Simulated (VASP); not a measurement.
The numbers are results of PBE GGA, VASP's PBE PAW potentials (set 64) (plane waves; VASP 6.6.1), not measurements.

The input files of a VASP run:

POSCAR:
```
CdSe(110) slab
1
    6.2067102402     0.0000000000     0.0000000000
    0.0000000000     4.3888068729     0.0000000000
    0.0000000000     0.0000000000    28.5549584043
Cd Se
6 6
Direct
  0.9446262153   0.0000000000   0.6740497391
  0.5164533664   0.5000000000   0.6209146616
  0.0147708631   0.0000000000   0.5359298311
  0.5147708631   0.5000000000   0.4640701689
  0.0164533664   0.0000000000   0.3790853384
  0.4446262153   0.5000000000   0.3259502609
  0.2655489308   0.0000000000   0.6138513747
  0.7472444178   0.5000000000   0.6993972212
  0.2613562065   0.0000000000   0.4590567978
  0.7613562065   0.5000000000   0.5409432022
  0.2472444178   0.0000000000   0.3006027788
  0.7655489308   0.5000000000   0.3861486253
```

KPOINTS:
```
kpoints
0
gamma
 4 5 1
```

### INCAR
```
SYSTEM=CdSe(110) slab
PREC=Normal; ENCUT=400; LREAL=.FALSE.
LASPH=.TRUE.
EDIFF=1E-6; NELM=100; NELMIN=4
ALGO=Normal; LMAXMIX=4
ISMEAR=0; SIGMA=0.05
GGA=PE
LWAVE=.FALSE.; LCHARG=.FALSE.; LORBIT=11
LVHAR=.TRUE.
DIPOL=0.5 0.5 0.5
LDIPOL=.TRUE.; IDIPOL=3
```

POTCAR, in this order: Cd Se (PBE.64 set). Program: vasp_std. Read from the step before: WAVECAR.

The run wrote:

OSZICAR:
```
       N       E                     dE             d eps       ncg     rms          rms(c)
DAV:   1    -0.320684209371E+02   -0.32068E+02   -0.65514E-06  1096   0.117E-02    0.388E-03
DAV:   2    -0.320684207005E+02    0.23668E-06   -0.15970E-06   888   0.640E-03    0.150E-03
DAV:   3    -0.320684206356E+02    0.64811E-07   -0.28728E-07   744   0.184E-03    0.106E-03
DAV:   4    -0.320684206393E+02   -0.36598E-08   -0.12753E-07   672   0.107E-03
   1 F= -.32068421E+02 E0= -.32068421E+02  d E =-.160154E-11
```

**OUTCAR**
```
------------------------ aborting loop because EDIFF is reached ----------------------------------------
  FORCE on cell =-STRESS in cart. coord.  units (eV):
  Direction    XX          YY          ZZ          XY          YZ          ZX
  --------------------------------------------------------------------------------------
  Total       -1.3957267     -1.9619441     -1.2244496      0.0000000      0.0000000      0.0000000
  in kB       -2.8748918     -4.0411757     -2.5220984      0.0000000      0.0000000      0.0000000
  external PRESSURE =      -3.1460553 kB  Pullay stress =       0.0000000 kB
  volume of cell :      777.84
      direct lattice vectors                 reciprocal lattice vectors
     6.206710240  0.000000000  0.000000000     0.161115947  0.000000000  0.000000000
     0.000000000  4.388806873  0.000000000     0.000000000  0.227852359  0.000000000
     0.000000000  0.000000000 28.554958404     0.000000000  0.000000000  0.035020188
 POSITION                                       TOTAL-FORCE (eV/Angst)
 -----------------------------------------------------------------------------------
      5.86302      0.00000     19.24746         0.021496      0.000000     -0.008034
      3.20548      2.19440     17.73019         0.007290      0.000000     -0.022901
      0.09168      0.00000     15.30345        -0.017163      0.000000     -0.017398
      3.19503      2.19440     13.25150        -0.017163      0.000000      0.017398
      0.10212      0.00000     10.82477         0.007290      0.000000      0.022901
      2.75967      2.19440      9.30750         0.021496      0.000000      0.008034
      1.64819      0.00000     17.52850         0.007971      0.000000     -0.028631
      4.63793      2.19440     19.97126        -0.028836      0.000000      0.004520
      1.62216      0.00000     13.10835         0.009241      0.000000      0.001523
      4.72552      2.19440     15.44661         0.009241      0.000000     -0.001523
      1.53457      0.00000      8.58370        -0.028836      0.000000     -0.004520
      4.75154      2.19440     11.02646         0.007971      0.000000      0.028631
 -----------------------------------------------------------------------------------
    total drift:                                0.009413     -0.000000     -0.000028
  FREE ENERGIE OF THE ION-ELECTRON SYSTEM (eV)
  ---------------------------------------------------
  free  energy   TOTEN  =       -32.0684206393 eV

  energy  without entropy=      -32.0684206393  energy(sigma->0) =      -32.06842064

 total charge

# of ion       s       p       d       tot
------------------------------------------
    1        0.478   0.262   9.540  10.280
    2        0.437   0.281   9.548  10.266
    3        0.435   0.277   9.550  10.263
    4        0.435   0.277   9.550  10.263
    5        0.437   0.281   9.548  10.266
    6        0.478   0.262   9.540  10.280
    7        1.447   2.365   0.019   3.831
    8        1.462   2.322   0.018   3.802
    9        1.447   2.358   0.017   3.823
   10        1.447   2.358   0.017   3.823
   11        1.462   2.322   0.018   3.802
   12        1.447   2.365   0.019   3.831
--------------------------------------------------
tot         11.412  15.729  57.386  84.528
```
(Selected blocks of OUTCAR.)

OUTCAR:
```
 val. band max:       -2.8458299248   @ k =   0.0000   0.0000   0.0000

 cond. band min:      -1.7465808143   @ k =   0.0000   0.0000   0.0000


 Fermi energy:        -2.6189146137

 k-point     1 :       0.0000    0.0000    0.0000
  band No.  band energies     occupation
      1     -15.0481      2.00000
      2     -14.9642      2.00000
      3     -14.7666      2.00000
      4     -14.6465      2.00000
      5     -14.5367      2.00000
      6     -14.5357      2.00000
      7     -10.6596      2.00000
      8     -10.6587      2.00000
      9     -10.6045      2.00000
     10     -10.5984      2.00000
     11     -10.5294      2.00000
     12     -10.5194      2.00000
     13     -10.5131      2.00000
     14     -10.4848      2.00000
     15     -10.4813      2.00000
     16     -10.4540      2.00000
     17     -10.4376      2.00000
     18     -10.4327      2.00000
     19     -10.4105      2.00000
     20     -10.4036      2.00000
     21     -10.3920      2.00000
     22     -10.3728      2.00000
     23     -10.3507      2.00000
     24     -10.3406      2.00000
     25     -10.3319      2.00000
     26     -10.2896      2.00000
     27     -10.2701      2.00000
     28     -10.2667      2.00000
     29     -10.2632      2.00000
     30     -10.2614      2.00000
     31     -10.2366      2.00000
     32     -10.2216      2.00000
     33     -10.2024      2.00000
     34     -10.1090      2.00000
     35      -9.9619      2.00000
     36      -9.9361      2.00000
     37      -6.5650      2.00000
     38      -6.4064      2.00000
     39      -5.8705      2.00000
     40      -5.6941      2.00000
     41      -5.2064      2.00000
     42      -4.7673      2.00000
     43      -4.7306      2.00000
     44      -4.4169      2.00000
     45      -4.3825      2.00000
     46      -4.1490      2.00000
     47      -3.9724      2.00000
     48      -3.7074      2.00000
     49      -3.6281      2.00000
     50      -3.2327      2.00000
     51      -3.0773      2.00000
...
```

The cell is a thin slab with vacuum, built from CdSe (zinc blende, whereas wurtzite is the usual form): (110) face.
